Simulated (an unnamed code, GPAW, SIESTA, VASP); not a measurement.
**Code comparison for K3Sb2Au3 (R-3m, 8 atoms in the cell)**

Self-consistent single point.

```
K3Sb2Au3
1.0
    3.13119     1.80779     7.20303
   -3.13119     1.80779     7.20303
    0.00000    -3.61559     7.20303
K Sb Au
3 2 3
Direct
  0.50000   0.50000   0.50000
  0.92013   0.92013   0.92013
  0.07987   0.07987   0.07987
  0.24185   0.24185   0.24185
  0.75815   0.75815   0.75815
  0.50000   0.00000   0.50000
  0.50000   0.50000   0.00000
  0.00000   0.50000   0.50000
```

Shared settings, as the unnamed code writes them: kpoints.mp_grid.grid = 3 3 3; scf.occupations.method = fermi_dirac; scf.occupations.width = 0.0037 Ry. Potentials and cutoffs stand in the table.

```json
[
 {"code": "GPAW", "model": "PBEsol, GPAW PAW datasets PBEsol (made by gpaw-setup)", "pressure (GPa)": "-0.81", "largest force (eV/Å)": "0.147", "gap on the mesh (eV)": "1.093", "cutoff": "550 eV"},
 {"code": "VASP", "model": "PBEsol, VASP's PBE PAW potentials (set 64)", "pressure (GPa)": "-1.09", "largest force (eV/Å)": "0.200", "gap on the mesh (eV)": "1.088", "cutoff": "300 eV"},
 {"code": "SIESTA", "model": "GGA PBEsol, numerical atomic orbitals TZP, PseudoDojo PBEsol standard norm-conserving potentials (rewritten from UPF to PSML)", "pressure (GPa)": "-0.09", "largest force (eV/Å)": "0.337", "gap on the mesh (eV)": "1.145", "cutoff": "grid 350 Ry"},
 {"code": "unnamed code", "model": "PBEsol, PAW files made with PBE", "pressure (GPa)": "-0.88", "largest force (eV/Å)": "0.195", "gap on the mesh (eV)": "1.080", "cutoff": "30.9 Ry"}
]
```

Size of the force on each atom (eV/Å): Sizes of forces hide their directions.

| code | K1 | K2 | K3 | Sb4 | Sb5 | Au6 | Au7 | Au8 |
|---|---|---|---|---|---|---|---|---|
| GPAW | 0.000 | 0.018 | 0.018 | 0.147 | 0.147 | 0.000 | 0.000 | 0.000 |
| VASP | 0.000 | 0.010 | 0.010 | 0.200 | 0.200 | 0.000 | 0.000 | 0.000 |
| SIESTA | 0.000 | 0.004 | 0.004 | 0.337 | 0.337 | 0.000 | 0.000 | 0.000 |
| unnamed code | 0.000 | 0.012 | 0.012 | 0.195 | 0.195 | 0.000 | 0.000 | 0.000 |

Gaps are read on the mesh.

On the unnamed code's run: spin-orbit coupling is off.

The spread over the programs that give each value: pressure within 1.00 GPa; largest force within 0.190 eV/Å; gap on the mesh within 0.065 eV.

SIESTA uses small atom-centred bases, whose incompleteness enters pressures, forces and empty levels differently from a plane-wave cutoff. The unnamed code's pressure is given at a fixed set of plane waves, as the other plane-wave codes print theirs. In the force vectors, SIESTA (by 0.532) lies more than 0.08 eV/Å from the median of the plane-wave programs.

VASP's run is marked for a possible Pulay error in its stress at this cutoff; no cutoff test was made.

The starting cell comes from a database of computed structures (which also holds hypothetical and non-ambient phases and stackings), without a prior relaxation at this level.

Left out of this page: CP2K (not drawn, or without a comparable value).

Keys are those of the unnamed code.
